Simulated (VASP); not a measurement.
# Screened Coulomb integrals of an active space by constrained RPA for 5 molecules with nitrogen

PBE, constrained RPA for the effective Coulomb interaction, VASP 6.6.1. Room added around the molecule (Å): 8; Cutoff of the response function (eV): 80; k mesh: 1 × 1 × 1; ENCUT (eV): 420.

| System | SMILES | Target states |
|---|---|---|
| N₂ | N#N | HOMO-2 to LUMO+1 |
| C₃NH | C#CC#N | HOMO-1 to LUMO+1 |
| PN | N#P | HOMO-2 to LUMO+1 |
| GeNH₂Br | [NH2][Ge][Br] | HOMO-1 to LUMO+1 |
| CNH₂I | N=CI | HOMO-1 to LUMO+1 |

Order these by screened Coulomb integral, mean over all pairs of target states, the largest first.

## Answer

| System | Screened Coulomb integral, mean over all pairs of target states (eV) | Bare Coulomb integral, mean over all pairs (eV) |
|---|---|---|
| N₂ | 11.16 | 13.93 |
| PN | 8.70 | 10.98 |
| C₃NH | 7.42 | 9.04 |
| CNH₂I | 6.47 | 8.03 |
| GeNH₂Br | 5.96 | 7.15 |

Limits: noted for N₂: bands 3 and 4 have equal energies, and equal levels are mixed arbitrarily, so single integrals with them aren't fixed; noted for C₃NH: bands 8 and 9 have equal energies; bands 10 and 11 have equal energies, and equal levels are mixed arbitrarily, so single integrals with them aren't fixed; noted for PN: bands 3 and 4 have equal energies; bands 6 and 7 have equal energies, and equal levels are mixed arbitrarily, so single integrals with them aren't fixed.

## Input for PN

INCAR.step1:
```
  ENCUT = 420
  PREC = Accurate
  ISMEAR = -1
  SIGMA = 0.02
  LASPH = True
  EDIFF = 1E-7
  GGA = PE
  ALGO = Normal
  NELM = 150
  LWAVE = True
  LCHARG = False
```

INCAR.step2, as INCAR.step1 but for:
```
- NELM = 150
+ NELM = 40
+ NELMIN = 12
+ NBANDS = 187
+ LOPTICS = True
```

INCAR.step3:
```
ALGO = CRPA ; ENCUT = 420
ENCUTGW = 80 ; GGA = PE
ISMEAR = -1 ; LASPH = True
LCHARG = False ; LOCALIZED_BASIS = BLOCH
LWAVE = False ; NBANDS = 188
NCRPA_BANDS = 3 4 5 6 7 ; NTARGET_STATES = 3 4 5 6 7
PREC = Accurate ; PRECFOCK = Fast
SIGMA = 0.02
```

KPOINTS:
```
k-points
0
Gamma
  1 1 1
```

POSCAR:
```
PN
1.0
    8.0000000000      0.0000000000      0.0000000000
    0.0000000000      8.0000000000      0.0000000000
    0.0000000000      0.0000000000      9.4900000000
N P
1 1
Direct
    0.5000000000      0.5000000000      0.4214506800
    0.5000000000      0.5000000000      0.5785493200
```

Commands (each step's output is kept before the next begins):
```
cat potpaw_PBE.64/N_GW/POTCAR potpaw_PBE.64/P_GW/POTCAR > POTCAR
cp INCAR.step1 INCAR
mpirun -np 4 vasp_std > vasp.out
cp INCAR.step2 INCAR
mpirun -np 4 vasp_std > vasp.out
cp INCAR.step3 INCAR
mpirun -np 4 vasp_std > vasp.out
```

Time and hardware: 5 timed runs behind this (inputs of 2 to 5 atoms) took 23 s to 4.5 min of wall time each (median 79 s), on 4 MPI ranks of AMD EPYC 9R45 (Zen 5) or Intel Xeon Platinum 8259CL (Skylake/Cascade Lake). The hosts were shared with other jobs.
